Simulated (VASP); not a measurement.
Calculation: PBEsol GGA, VASP's PBE PAW potentials (set 64) (plane waves; VASP 6.6.1).

A VASP calculation is set up with these files.

KPOINTS_OPT:
```
k-points along high-symmetry lines
15
Line-mode
Reciprocal
  0.000000   0.000000   0.000000 ! GAMMA
 -0.381144  -0.381144   0.000000 ! C

 -0.618856   0.381144   0.000000 ! C_2
 -0.500000   0.500000   0.000000 ! Y_2

 -0.500000   0.500000   0.000000 ! Y_2
  0.000000   0.000000   0.000000 ! GAMMA

  0.000000   0.000000   0.000000 ! GAMMA
 -0.500000   0.000000   0.000000 ! V_2
```

**INCAR**
```
# general
SYSTEM   =  SnO2
PREC     =  Accurate
ENCUT    =  400   # plane-wave cut-off (eV)
LREAL    =  Auto   # projection in real space or not
LASPH    =  T   # aspherical one-centre terms

# electronic loop
EDIFF    =  1E-6
NELM     =  100   # most electronic steps
ALGO     =  Normal
LMAXMIX  =  4

# smearing
ISMEAR   =  -1
SIGMA    =  0.1   # width (eV)

# functional
GGA      =  PS   # PBEsol

# ions
ISIF     =  2

# output
LWAVE    =  F
LCHARG   =  F
```

File POSCAR:
```
SnO2
41.41860
  0.1390380892   0.0000000000   0.0000000000
 -0.0433575012   0.1321049239   0.0000000000
  0.0000000000   0.0000000000   0.5000000000
Sn O
6 12
direct
  0.6526110000   0.3473890000   0.3380120000
  0.2714670000   0.7285330000   0.3941030000
  0.8903230000   0.1096770000   0.4501890000
  0.5091780000   0.4908220000   0.5062800000
  0.1280340000   0.8719660000   0.5623660000
  0.7468900000   0.2531100000   0.6184560000
  0.9585810000   0.6533590000   0.3380120000
  0.3466410000   0.0414190000   0.3380120000
  0.6696830000   0.3303170000   0.4376340000
  0.8732510000   0.1267490000   0.3505670000
  0.1962930000   0.4156470000   0.4501890000
  0.5843530000   0.8037070000   0.4501890000
  0.9073950000   0.0926050000   0.5498110000
  0.1109620000   0.8890380000   0.4627490000
  0.4340040000   0.1779360000   0.5623660000
  0.8220640000   0.5659960000   0.5623660000
  0.1451060000   0.8548940000   0.6619880000
  0.3486740000   0.6513260000   0.5749250000
```

### KPOINTS
```
Automatic mesh
0
Gamma
1 1 1
0 0 0
```

POTCAR, in this order: Sn_d O (PBE.64 set). Program: vasp_std.

What VASP printed:

File OSZICAR:
```
...
DAV:   8    -0.109091243879E+03    0.68823E+01   -0.51094E+01   308   0.215E+01    0.184E+01
DAV:   9    -0.107262187476E+03    0.18291E+01   -0.37491E+01   252   0.136E+01    0.110E+01
DAV:  10    -0.105329215134E+03    0.19330E+01   -0.41544E+00   268   0.163E+01    0.725E+00
DAV:  11    -0.106251634608E+03   -0.92242E+00   -0.14819E+01   276   0.840E+00    0.159E+01
DAV:  12    -0.106395665983E+03   -0.14403E+00   -0.44840E+01   284   0.105E+01    0.888E+00
DAV:  13    -0.105366548284E+03    0.10291E+01   -0.27879E+00   308   0.679E+00    0.612E+00
DAV:  14    -0.105131291352E+03    0.23526E+00   -0.84563E-01   263   0.310E+00    0.166E+00
DAV:  15    -0.105137278782E+03   -0.59874E-02   -0.74287E-02   212   0.146E+00    0.122E+00
DAV:  16    -0.105144409603E+03   -0.71308E-02   -0.26770E-01   284   0.217E+00    0.217E+00
DAV:  17    -0.105146149990E+03   -0.17404E-02   -0.61929E-01   292   0.235E+00    0.202E+00
DAV:  18    -0.105126107773E+03    0.20042E-01   -0.10694E-01   324   0.194E+00    0.502E-01
DAV:  19    -0.105129983949E+03   -0.38762E-02   -0.35080E-02   228   0.538E-01    0.731E-01
DAV:  20    -0.105129383437E+03    0.60051E-03   -0.31528E-03   236   0.383E-01    0.528E-01
DAV:  21    -0.105129767229E+03   -0.38379E-03   -0.26259E-02   276   0.314E-01    0.510E-01
DAV:  22    -0.105129815730E+03   -0.48500E-04   -0.12005E-02   228   0.215E-01    0.164E-01
DAV:  23    -0.105130174066E+03   -0.35834E-03   -0.41852E-04   228   0.100E-01    0.640E-02
DAV:  24    -0.105130468980E+03   -0.29491E-03   -0.10244E-03   236   0.793E-02    0.157E-01
DAV:  25    -0.105130442787E+03    0.26193E-04   -0.41932E-04   220   0.583E-02    0.295E-02
DAV:  26    -0.105130642682E+03   -0.19989E-03   -0.28828E-05   220   0.284E-02    0.380E-02
DAV:  27    -0.105130733489E+03   -0.90807E-04   -0.84791E-05   196   0.260E-02    0.300E-02
DAV:  28    -0.105130819592E+03   -0.86103E-04   -0.21749E-05   188   0.330E-02    0.152E-02
DAV:  29    -0.105130884700E+03   -0.65108E-04   -0.48625E-06   148   0.103E-02    0.699E-03
DAV:  30    -0.105130933702E+03   -0.49003E-04   -0.37951E-06   156   0.758E-03    0.470E-03
DAV:  31    -0.105130953571E+03   -0.19869E-04   -0.11251E-06   140   0.685E-03    0.304E-03
DAV:  32    -0.105130965363E+03   -0.11792E-04   -0.83264E-07   124   0.282E-03    0.189E-03
DAV:  33    -0.105130970144E+03   -0.47808E-05   -0.54986E-07   124   0.339E-03    0.232E-03
DAV:  34    -0.105130971659E+03   -0.15153E-05   -0.14963E-07   116   0.191E-03    0.760E-04
DAV:  35    -0.105130972683E+03   -0.10236E-05   -0.75192E-08   124   0.108E-03    0.231E-04
DAV:  36    -0.105130973169E+03   -0.48639E-06   -0.41251E-08   116   0.911E-04
   1 F= -.10513097E+03 E0= -.10485514E+03  d E =-.551672E+00
       N       E                     dE             ncg
       N       E                     dE             ncg
       N       E                     dE             ncg
       N       E                     dE             ncg
       N       E                     dE             ncg
       N       E                     dE             ncg
       N       E                     dE             ncg
       N       E                     dE             ncg
       N       E                     dE             ncg
       N       E                     dE             ncg
       N       E                     dE             ncg
       N       E                     dE             ncg
       N       E                     dE             ncg
       N       E                     dE             ncg
       N       E                     dE             ncg
       N       E                     dE             ncg
       N       E                     dE             ncg
       N       E                     dE             ncg
       N       E                     dE             ncg
       N       E                     dE             ncg
       N       E                     dE             ncg
       N       E                     dE             ncg
       N       E                     dE             ncg
       N       E                     dE             ncg
       N       E                     dE             ncg
       N       E                     dE             ncg
       N       E                     dE             ncg
       N       E                     dE             ncg
       N       E                     dE             ncg
       N       E                     dE             ncg
       N       E                     dE             ncg
       N       E                     dE             ncg
       N       E                     dE             ncg
       N       E                     dE             ncg
       N       E                     dE             ncg
       N       E                     dE             ncg
       N       E                     dE             ncg
       N       E                     dE             ncg
       N       E                     dE             ncg
       N       E                     dE             ncg
       N       E                     dE             ncg
       N       E                     dE             ncg
       N       E                     dE             ncg
       N       E                     dE             ncg
       N       E                     dE             ncg
       N       E                     dE             ncg
       N       E                     dE             ncg
       N       E                     dE             ncg
       N       E                     dE             ncg
       N       E                     dE             ncg
       N       E                     dE             ncg
       N       E                     dE             ncg
       N       E                     dE             ncg
       N       E                     dE             ncg
       N       E                     dE             ncg
       N       E                     dE             ncg
       N       E                     dE             ncg
       N       E                     dE             ncg
       N       E                     dE             ncg
       N       E                     dE             ncg
```

### OUTCAR
```
------------------------ aborting loop because EDIFF is reached ----------------------------------------
  FORCE on cell =-STRESS in cart. coord.  units (eV):
  Direction    XX          YY          ZZ          XY          YZ          ZX
  --------------------------------------------------------------------------------------
  Total       -3.9471765     -3.3049556    -13.6663692      0.9783817      1.3605555     -1.8784993
  in kB       -9.6914348     -8.1146010    -33.5548024      2.4022039      3.3405485     -4.6122471
  external PRESSURE =     -17.1202794 kB  Pullay stress =       0.0000000 kB
  volume of cell :      652.54
      direct lattice vectors                 reciprocal lattice vectors
     5.758763000  0.000000000  0.000000000     0.173648403  0.056992280  0.000000000
    -1.795807000  5.471601000  0.000000000     0.000000000  0.182761864  0.000000000
     0.000000000  0.000000000 20.709300000     0.000000000  0.000000000  0.048287484
 POSITION                                       TOTAL-FORCE (eV/Angst)
 -----------------------------------------------------------------------------------
      3.13439      1.90077      6.99999         0.737580     -0.534212      1.039734
      0.25501      3.98624      8.16160        -1.060834      0.768337     -0.638058
      4.93020      0.60011      9.32310         0.080414     -0.058242     -0.634722
      2.05081      2.68558     10.48470        -0.282101      0.204319      0.415674
     -0.82857      4.77105     11.64621         1.014822     -0.735012      1.325259
      3.84663      1.38492     12.80779        -0.060017      0.043469     -0.060050
      4.34693      3.57492      6.99999        -0.073937     -1.320522      0.037854
      1.92184      0.22663      6.99999         1.231618      0.482041      0.037854
      3.26336      1.80736      9.06309         0.102983     -0.074588     -0.070063
      4.80123      0.69352      7.26000        -0.766735      0.555328      0.365378
      0.38398      2.27425      9.32310         0.656303      0.577272     -0.268257
      1.92185      4.39756      9.32310        -0.343825     -0.803592     -0.268257
      5.05917      0.50670     11.38620         0.403842     -0.292493     -0.616095
     -0.95754      4.86446      9.58321        -0.580871      0.420712      0.492048
      2.17979      0.97359     11.64621         0.446279      0.769908      0.043947
      3.71765      3.09690     11.64621        -0.592350     -0.664113      0.043947
     -0.69959      4.67764     13.70931        -0.093401      0.067648     -1.288958
      0.83828      3.56380     11.90629        -0.819770      0.593741      0.042763
 -----------------------------------------------------------------------------------
    total drift:                               -0.006898      0.005015      0.001022
  FREE ENERGIE OF THE ION-ELECTRON SYSTEM (eV)
  ---------------------------------------------------
  free  energy   TOTEN  =      -105.1309731694 eV

  energy  without entropy=     -104.5793008651  energy(sigma->0) =     -104.85513702
```
(Selected blocks of OUTCAR.)

At this cut-off the stress carries a Pulay error, which pulls relaxed volumes low. The cell holds a wide vacuum, so values per volume refer to the whole cell.

The cell is an unrelaxed slab cut from rutile SnO2, with vacuum. A single k-point is too coarse for so small an in-plane cell, so the energy, forces and stress are not converged with the mesh.
